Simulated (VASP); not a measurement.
These are r2SCAN meta-GGA, VASP's PBE PAW potentials (set 64) (plane waves; VASP) values and carry that method's errors.

A VASP calculation is set up with these files.

POSCAR:
```
C(100) slab
1
    2.5193597924     0.0000000000     0.0000000000
    0.0000000000     2.5193597924     0.0000000000
    0.0000000000     0.0000000000    25.6715496180
C
12
Direct
  0.2500000000   0.5000000000   0.3119931161
  0.2500000000   0.0000000000   0.3428166018
  0.7500000000   0.0000000000   0.3788115339
  0.7500000000   0.5000000000   0.4130871233
  0.2500000000   0.5000000000   0.4479672878
  0.2500000000   0.0000000000   0.4826109474
  0.7500000000   0.0000000000   0.5173890526
  0.7500000000   0.5000000000   0.5520327122
  0.2500000000   0.5000000000   0.5869128767
  0.2500000000   1.0000000000   0.6211884661
  0.7500000000   0.0000000000   0.6571833982
  0.7500000000   0.5000000000   0.6880068839
```

### INCAR
```
SYSTEM = C(100) slab
PREC = Normal
ENCUT = 450
EDIFF = 1E-6
NELM = 100
ALGO = Normal
LREAL = .FALSE.
LASPH = .TRUE.
ISMEAR = 1
SIGMA = 0.1
METAGGA = R2SCAN
LMIXTAU = .TRUE.
LWAVE = .FALSE.
LCHARG = .FALSE.
NELMIN = 4
LDIPOL = .TRUE.
IDIPOL = 3
DIPOL = 0.5 0.5 0.5
LVHAR = .TRUE.
LORBIT = 11
```

### KPOINTS
```
Automatic mesh
0
Gamma
11 11 1
0 0 0
```

POTCAR, in this order: C (PBE.64 set). Program: vasp_std. Read from the step before: WAVECAR.

What VASP printed:

OSZICAR:
```
       N       E                     dE             d eps       ncg     rms          rms(c)
DAV:   1    -0.110852706524E+03   -0.11085E+03   -0.32079E-06  1843   0.148E-02    0.540E-04
DAV:   2    -0.110852714002E+03   -0.74777E-05   -0.56530E-07  1636   0.697E-03    0.358E-04
DAV:   3    -0.110852704006E+03    0.99962E-05   -0.42914E-07  1712   0.600E-03    0.326E-04
DAV:   4    -0.110852716786E+03   -0.12780E-04   -0.38698E-07  1551   0.512E-03    0.164E-04
DAV:   5    -0.110852701794E+03    0.14992E-04   -0.42849E-07  1516   0.579E-03    0.202E-04
DAV:   6    -0.110852705181E+03   -0.33875E-05   -0.65451E-08  1354   0.237E-03    0.103E-04
DAV:   7    -0.110852704063E+03    0.11180E-05   -0.23884E-07  1389   0.495E-03    0.613E-05
DAV:   8    -0.110852706142E+03   -0.20786E-05   -0.29134E-08  1312   0.153E-03    0.514E-05
DAV:   9    -0.110852705505E+03    0.63663E-06   -0.18283E-08  1305   0.138E-03
   1 F= -.11085271E+03 E0= -.11085280E+03  d E =0.269133E-03
```

OUTCAR:
```
------------------------ aborting loop because EDIFF is reached ----------------------------------------
  FORCE on cell =-STRESS in cart. coord.  units (eV):
  Direction    XX          YY          ZZ          XY          YZ          ZX
  --------------------------------------------------------------------------------------
  Total       -7.5029973     -0.5720293     -0.3154562      0.0000000      0.0000000     -0.0000000
  in kB      -73.7756254     -5.6246615     -3.1018242      0.0000000      0.0000000     -0.0000000
  external PRESSURE =     -27.5007037 kB  Pullay stress =       0.0000000 kB
  volume of cell :      162.94
      direct lattice vectors                 reciprocal lattice vectors
     2.519359792  0.000000000  0.000000000     0.396926236  0.000000000  0.000000000
     0.000000000  2.519359792  0.000000000     0.000000000  0.396926236  0.000000000
     0.000000000  0.000000000 25.671549618     0.000000000  0.000000000  0.038953628
 POSITION                                       TOTAL-FORCE (eV/Angst)
 -----------------------------------------------------------------------------------
      0.62984      1.25968      8.00935        -0.000000     -0.000000     -0.001319
      0.62984      0.00000      8.80063        -0.000000      0.000000     -0.019585
      1.88952      0.00000      9.72468        -0.000000     -0.000000      0.022616
      1.88952      1.25968     10.60459        -0.000000     -0.000000      0.010123
      0.62984      1.25968     11.50001         0.000000     -0.000000     -0.016901
      0.62984      0.00000     12.38937         0.000000      0.000000      0.003534
      1.88952      0.00000     13.28218        -0.000000      0.000000     -0.003534
      1.88952      1.25968     14.17154        -0.000000      0.000000      0.016901
      0.62984      1.25968     15.06696         0.000000      0.000000     -0.010123
      0.62984      0.00000     15.94687        -0.000000      0.000000     -0.022616
      1.88952      0.00000     16.87092        -0.000000      0.000000      0.019585
      1.88952      1.25968     17.66220        -0.000000      0.000000      0.001319
 -----------------------------------------------------------------------------------
    total drift:                                0.000000      0.000000      0.000000
  FREE ENERGIE OF THE ION-ELECTRON SYSTEM (eV)
  ---------------------------------------------------
  free  energy   TOTEN  =      -110.8527055054 eV

  energy  without entropy=     -110.8529746381  energy(sigma->0) =     -110.85279522

 total charge

# of ion       s       p       d       tot
------------------------------------------
    1        0.894   1.439   0.000   2.332
    2        0.854   1.741   0.000   2.595
    3        0.854   1.707   0.000   2.561
    4        0.850   1.740   0.000   2.590
    5        0.849   1.736   0.000   2.585
    6        0.848   1.740   0.000   2.588
    7        0.848   1.740   0.000   2.588
    8        0.849   1.736   0.000   2.585
    9        0.850   1.740   0.000   2.590
   10        0.854   1.707   0.000   2.561
   11        0.854   1.741   0.000   2.595
   12        0.894   1.439   0.000   2.332
--------------------------------------------------
tot         10.298  20.206   0.000  30.504
```
(Selected blocks of OUTCAR.)

File OUTCAR:
```
 val. band max:       -0.2389117778   @ k =   0.0000   0.0000   0.0000

 cond. band min:      -0.2114206165   @ k =   0.4545   0.3636   0.0000


 Fermi energy:        -0.2222709730

 k-point     1 :       0.0000    0.0000    0.0000
  band No.  band energies     occupation
      1     -23.1153      2.00000
      2     -22.2882      2.00000
      3     -21.0572      2.00000
      4     -19.4161      2.00000
      5     -17.3610      2.00000
      6     -14.9038      2.00000
      7     -12.1776      2.00000
      8      -9.4243      2.00000
      9      -7.1365      2.00000
     10      -7.0192      2.00000
     11      -6.7548      2.00000
     12      -6.4985      2.00000
     13      -6.1465      2.00000
     14      -5.5193      2.00000
     15      -4.9121      2.00000
     16      -4.2668      2.00000
     17      -4.2121      2.00000
     18      -3.3817      2.00000
     19      -2.6758      2.00000
     20      -2.1282      2.00000
     21      -1.7221      2.00000
     22      -1.2697      2.00000
     23      -0.2389      1.27737
     24      -0.0023     -0.00797
     25       3.3124      0.00000
     26       3.8389      0.00000
     27       3.9093      0.00000
     28       3.9305      0.00000
     29       4.5546      0.00000
     30       4.6083      0.00000
     31       5.1392      0.00000

 k-point     2 :       0.0909    0.0000    0.0000
  band No.  band energies     occupation
      1     -22.9560      2.00000
      2     -22.1307      2.00000
      3     -20.9035      2.00000
      4     -19.2696      2.00000
      5     -17.2296      2.00000
      6     -14.8311      2.00000
      7     -12.0920      2.00000
      8      -9.5130      2.00000
      9      -7.6620      2.00000
     10      -7.5435      2.00000
     11      -7.0065      2.00000
     12      -6.3813      2.00000
     13      -6.1346      2.00000
     14      -6.0599      2.00000
     15      -5.4234      2.00000
     16      -4.4199      2.00000
     17      -4.1503      2.00000
...
```

At this cut-off the stress carries a Pulay error, which pulls relaxed volumes low.

The cell is a thin slab with vacuum, built from C (diamond): (100) face. It is the bare, unreconstructed 1×1 surface, run without spin polarisation. The real clean face pairs its surface atoms into dimers (2×1), which this cell is too small to allow. The partly filled bands here come from the dangling bonds, so the slab is a metal in this run and the printed band edges don't mark a gap.
